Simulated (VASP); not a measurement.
Calculation: r2SCAN meta-GGA, VASP's PBE PAW potentials (set 64) (plane waves; VASP).

VASP input:

INCAR:
```
ALGO = Normal
EDIFF = 1E-6
EDIFFG = -0.02
ENCUT = 500
IBRION = 2
ISIF = 3
ISMEAR = 1
LASPH = .TRUE.
LCHARG = .FALSE.
LMAXMIX = 4
LMIXTAU = .TRUE.
LREAL = .FALSE.
LWAVE = .FALSE.
METAGGA = R2SCAN
NELM = 100
NSW = 40
PREC = Accurate
PSTRESS = 450
SIGMA = 0.1
SYSTEM = MoS2
```

**POSCAR**
```
MoS2
1.0
  1.4713461443  -2.5484420981   0.0000000000
  1.4713461443   2.5484420981   0.0000000000
  0.0000000000   0.0000000000  10.6278503501
Mo S
2 4
Cartesian
  1.4713461443   0.8494823983   2.6569625875
  1.4713461443  -0.8494823983   7.9708877626
  1.4713461443   0.8494823983   9.5373771590
  1.4713461443  -0.8494823983   4.2234519839
  1.4713461443  -0.8494823983   1.0904731911
  1.4713461443   0.8494823983   6.4043983662
```

File KPOINTS:
```
Automatic mesh
0
Gamma
12 12 3
0 0 0
```

POTCAR, in this order: Mo_sv S (PBE.64 set). Program: vasp_std.

Output

OSZICAR:
```
       N       E                     dE             d eps       ncg     rms          rms(c)
DAV:   1     0.433115320314E+03    0.43312E+03   -0.30384E+04  2428   0.165E+03
DAV:   2    -0.787363342301E+02   -0.51185E+03   -0.50135E+03  2782   0.443E+02
DAV:   3    -0.105176457777E+03   -0.26440E+02   -0.26187E+02  3028   0.896E+01
DAV:   4    -0.105630645437E+03   -0.45419E+00   -0.45250E+00  2829   0.117E+01
DAV:   5    -0.105641093099E+03   -0.10448E-01   -0.10444E-01  2952   0.160E+00    0.527E+01
DAV:   6    -0.955561395860E+02    0.10085E+02   -0.12663E+01  2777   0.275E+01    0.178E+01
DAV:   7    -0.889329491064E+02    0.66232E+01   -0.40659E+00  2863   0.111E+01    0.822E+00
DAV:   8    -0.867950143983E+02    0.21379E+01   -0.32705E+00  2794   0.109E+01    0.614E+00
DAV:   9    -0.868824094984E+02   -0.87395E-01   -0.67684E-01  2905   0.531E+00    0.162E+00
DAV:  10    -0.870381469817E+02   -0.15574E+00   -0.32526E-01  2871   0.398E+00    0.728E-01
DAV:  11    -0.870401906258E+02   -0.20436E-02   -0.75890E-03  2814   0.544E-01    0.616E-01
DAV:  12    -0.870410367510E+02   -0.84613E-03   -0.15647E-02  2941   0.720E-01    0.523E-01
DAV:  13    -0.870439401605E+02   -0.29034E-02   -0.66893E-03  2735   0.563E-01    0.212E-01
DAV:  14    -0.870453408876E+02   -0.14007E-02   -0.51845E-04  2896   0.147E-01    0.209E-01
DAV:  15    -0.870446535615E+02    0.68733E-03   -0.21032E-03  2690   0.279E-01    0.668E-02
DAV:  16    -0.870455406120E+02   -0.88705E-03   -0.57313E-04  2720   0.148E-01    0.224E-02
DAV:  17    -0.870455501356E+02   -0.95237E-05   -0.36443E-05  3031   0.313E-02    0.309E-02
DAV:  18    -0.870455622880E+02   -0.12152E-04   -0.95660E-06  2545   0.192E-02    0.247E-02
DAV:  19    -0.870455711404E+02   -0.88524E-05   -0.14714E-05  3070   0.251E-02    0.130E-02
DAV:  20    -0.870455700763E+02    0.10641E-05   -0.15219E-06  1759   0.930E-03    0.733E-03
DAV:  21    -0.870455712319E+02   -0.11556E-05   -0.79331E-07  1654   0.619E-03    0.392E-03
DAV:  22    -0.870455708384E+02    0.39343E-06   -0.14751E-07  1605   0.250E-03
   1 F= -.64660061E+02 E0= -.64659973E+02  d E =-.646601E+02
       N       E                     dE             d eps       ncg     rms          rms(c)
DAV:   1    -0.871409201730E+02   -0.95349E-01   -0.20342E-01  2454   0.385E+00    0.132E+00
DAV:   2    -0.871355431962E+02    0.53770E-02   -0.38106E-02  2567   0.136E+00    0.355E-01
DAV:   3    -0.871346018451E+02    0.94135E-03   -0.85496E-03  2546   0.442E-01    0.207E-01
DAV:   4    -0.871344847920E+02    0.11705E-03   -0.98561E-04  2607   0.218E-01    0.509E-02
DAV:   5    -0.871345204473E+02   -0.35655E-04   -0.22174E-04  2959   0.959E-02    0.558E-02
DAV:   6    -0.871345472125E+02   -0.26765E-04   -0.66591E-05  2907   0.466E-02    0.234E-02
DAV:   7    -0.871345455549E+02    0.16576E-05   -0.17376E-05  2966   0.316E-02    0.155E-02
DAV:   8    -0.871345451847E+02    0.37025E-06   -0.10550E-05  2873   0.243E-02    0.785E-03
DAV:   9    -0.871345481936E+02   -0.30089E-05   -0.27013E-06  1745   0.134E-02    0.216E-03
DAV:  10    -0.871345479020E+02    0.29153E-06   -0.42294E-07  1500   0.488E-03
   2 F= -.64658785E+02 E0= -.64658693E+02  d E =0.127668E-02
       N       E                     dE             d eps       ncg     rms          rms(c)
DAV:   1    -0.870686375598E+02    0.65911E-01   -0.12620E-01  2440   0.303E+00    0.105E+00
DAV:   2    -0.870652785024E+02    0.33591E-02   -0.23040E-02  2553   0.106E+00    0.276E-01
DAV:   3    -0.870647095181E+02    0.56898E-03   -0.50000E-03  2532   0.340E-01    0.158E-01
DAV:   4    -0.870646486266E+02    0.60891E-04   -0.58406E-04  2565   0.168E-01    0.405E-02
DAV:   5    -0.870646853621E+02   -0.36735E-04   -0.13385E-04  2945   0.753E-02    0.455E-02
DAV:   6    -0.870647180653E+02   -0.32703E-04   -0.41442E-05  2752   0.365E-02    0.190E-02
DAV:   7    -0.870647211020E+02   -0.30366E-05   -0.11740E-05  2924   0.259E-02    0.118E-02
DAV:   8    -0.870647247111E+02   -0.36091E-05   -0.69836E-06  2767   0.200E-02    0.601E-03
DAV:   9    -0.870647252360E+02   -0.52488E-06   -0.14811E-06  1444   0.100E-02
   3 F= -.64660158E+02 E0= -.64660069E+02  d E =-.971090E-04
```

File OUTCAR:
```
------------------------ aborting loop because EDIFF is reached ----------------------------------------
  FORCE on cell =-STRESS in cart. coord.  units (eV):
  Direction    XX          YY          ZZ          XY          YZ          ZX
  --------------------------------------------------------------------------------------
  Total       22.3830296     22.3829505     22.4140554     -0.0000000     -0.0000000      0.0000000
  in kB      449.5674206    449.5658332    450.1905810     -0.0000000     -0.0000000      0.0000000
  external PRESSURE =      -0.2253884 kB  Pullay stress =     450.0000000 kB
  volume of cell :       79.77
      direct lattice vectors                 reciprocal lattice vectors
     1.471679204 -2.549018653  0.000000000     0.339747955 -0.196153920 -0.000000000
     1.471679204  2.549018653  0.000000000     0.339747955  0.196153920 -0.000000000
     0.000000000  0.000000000 10.632085433     0.000000000  0.000000000  0.094054925
 POSITION                                       TOTAL-FORCE (eV/Angst)
 -----------------------------------------------------------------------------------
      1.47168      0.84967      2.65802         0.000000     -0.000000      0.000000
      1.47168     -0.84967      7.97406        -0.000000      0.000000      0.000000
      1.47168      0.84967      9.54153         0.000000     -0.000000      0.006679
      1.47168     -0.84967      4.22549        -0.000000      0.000000      0.006679
      1.47168     -0.84967      1.09056        -0.000000     -0.000000     -0.006679
      1.47168      0.84967      6.40660         0.000000     -0.000000     -0.006679
 -----------------------------------------------------------------------------------
    total drift:                                0.000145      0.001419     -0.000032
  FREE ENERGIE OF THE ION-ELECTRON SYSTEM (eV)
  ---------------------------------------------------
  free  energy   TOTEN  =       -87.0647252360 eV

  energy  without entropy=      -87.0644575373  energy(sigma->0) =      -87.06463600
  enthalpy is  TOTEN    =       -64.6601584356 eV   P V=       22.4045668003

 reached required accuracy - stopping structural energy minimisation
```
(Selected blocks of OUTCAR.)

### CONTCAR
```
MoS2
   1.00000000000000
     1.4716792036158324   -2.5490186529232508    0.0000000000000000
     1.4716792036158324    2.5490186529232508    0.0000000000000000
     0.0000000000000000    0.0000000000000000   10.6320854328071501
  Mo              S
     2     4
Direct
     0.3333330000000032    0.6666669999999968    0.2500000000000000
     0.6666669999999968    0.3333330000000032    0.7500000000000000
     0.3333330000000032    0.6666669999999968    0.8974278705655119
     0.6666669999999968    0.3333330000000032    0.3974278705655119
     0.6666669999999968    0.3333330000000032    0.1025721294344881
     0.3333330000000032    0.6666669999999968    0.6025721294344881
```

The compound is MoS2 in the 2H layered structure. This run relaxes it under an external pressure of 45 GPa. Symmetry was kept, so distortions that lower it aren't found.
